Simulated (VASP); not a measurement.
VASP ran on this input.

POSCAR:
```
Ga2Pt
1
    0.0000000000     2.9679200000     2.9679200000
    2.9679200000     0.0000000000     2.9679200000
    2.9679200000     2.9679200000     0.0000000000
Ga Pt
2 1
Direct
  0.7500000000   0.7500000000   0.7500000000
  0.2500000000   0.2500000000   0.2500000000
  0.0000000000   0.0000000000   0.0000000000
```

INCAR:
```
SYSTEM = Ga2Pt
PREC = Accurate
ENCUT = 400
EDIFF = 1E-6
NELM = 100
ALGO = Normal
LREAL = .FALSE.
LASPH = .TRUE.
ISMEAR = 1
SIGMA = 0.8
GGA = PE
LMAXMIX = 6
LWAVE = .FALSE.
LCHARG = .FALSE.
ISIF = 2
```

### KPOINTS
```
Automatic mesh
0
Gamma
7 7 7
0 0 0
```

POTCAR, in this order: Ga_d Pt (PBE.64 set). Program: vasp_std.

The resulting files:

### standard output
```
 POSCAR found type information on POSCAR GaPt
 POSCAR found :  2 types and       3 ions
 Reading from existing POTCAR
 Reading from existing POTCAR
 LDA part: xc-table for (Slater+PW92), standard interpolation
 POSCAR, INCAR and KPOINTS ok, starting setup
 WAVECAR not read
 entering main loop
       N       E                     dE             d eps       ncg     rms          rms(c)
DAV:   1     0.235561078450E+03    0.23556E+03   -0.15604E+04   916   0.248E+03
DAV:   2     0.757130687375E+01   -0.22799E+03   -0.22040E+03   960   0.483E+02
DAV:   3    -0.133826445117E+02   -0.20954E+02   -0.20719E+02   964   0.121E+02
DAV:   4    -0.139733579261E+02   -0.59071E+00   -0.58754E+00  1064   0.214E+01
DAV:   5    -0.139876040138E+02   -0.14246E-01   -0.14243E-01  1128   0.308E+00    0.843E+00
DAV:   6    -0.136700242810E+02    0.31758E+00   -0.12860E+00  1006   0.898E+00    0.346E+00
DAV:   7    -0.136102158746E+02    0.59808E-01   -0.11083E-01  1198   0.439E+00    0.206E+00
DAV:   8    -0.135909327261E+02    0.19283E-01   -0.33956E-02  1128   0.146E+00    0.256E-01
DAV:   9    -0.135910088696E+02   -0.76143E-04   -0.41894E-03  1120   0.100E+00    0.117E-01
DAV:  10    -0.135911393436E+02   -0.13047E-03   -0.62091E-04  1000   0.236E-01    0.297E-02
DAV:  11    -0.135911703902E+02   -0.31047E-04   -0.15699E-04  1050   0.144E-01    0.111E-02
DAV:  12    -0.135911701299E+02    0.26026E-06   -0.12895E-05  1218   0.527E-02    0.588E-03
DAV:  13    -0.135911703436E+02   -0.21367E-06   -0.21969E-06   840   0.112E-02
   1 F= -.13591170E+02 E0= -.13585126E+02  d E =-.181337E-01
```

### OUTCAR
```
------------------------ aborting loop because EDIFF is reached ----------------------------------------
  FORCE on cell =-STRESS in cart. coord.  units (eV):
  Direction    XX          YY          ZZ          XY          YZ          ZX
  --------------------------------------------------------------------------------------
  Total        1.4792506      1.4792506      1.4792506      0.0000000     -0.0000000      0.0000000
  in kB       45.3279174     45.3279174     45.3279174      0.0000000     -0.0000000      0.0000000
  external PRESSURE =      45.3279174 kB  Pullay stress =       0.0000000 kB
  volume of cell :       52.29
      direct lattice vectors                 reciprocal lattice vectors
     0.000000000  2.967920000  2.967920000    -0.168468153  0.168468153  0.168468153
     2.967920000  0.000000000  2.967920000     0.168468153 -0.168468153  0.168468153
     2.967920000  2.967920000  0.000000000     0.168468153  0.168468153 -0.168468153
 POSITION                                       TOTAL-FORCE (eV/Angst)
 -----------------------------------------------------------------------------------
      4.45188      4.45188      4.45188        -0.000000      0.000000      0.000000
      1.48396      1.48396      1.48396         0.000000     -0.000000     -0.000000
      0.00000      0.00000      0.00000        -0.000000     -0.000000     -0.000000
 -----------------------------------------------------------------------------------
    total drift:                                0.000000      0.000000      0.000000
  FREE ENERGIE OF THE ION-ELECTRON SYSTEM (eV)
  ---------------------------------------------------
  free  energy   TOTEN  =       -13.5911703436 eV

  energy  without entropy=      -13.5730366405  energy(sigma->0) =      -13.58512578
```
(Selected blocks of OUTCAR.)

### Question
The run ends quietly. Is anything wrong with it?

### Answer
The cause: SIGMA is far too large. The run ends without an error. Against the sound run, the energy per atom (σ→0) goes up by 0.001 eV/atom; the pressure goes up by 0.18 GPa. To mend it, set SIGMA = 0.1.

The mended run (PBE GGA, plane waves, VASP's PBE PAW potentials (set 64)) converges, and its OSZICAR ends with
```
   1 F= -.13587837E+02 E0= -.13587222E+02  d E =-.184515E-02
```

The structure comes from a computed database's Ga2Pt entry (Fm-3m); how it stands against other phases isn't given here. The cell was not relaxed at this level.
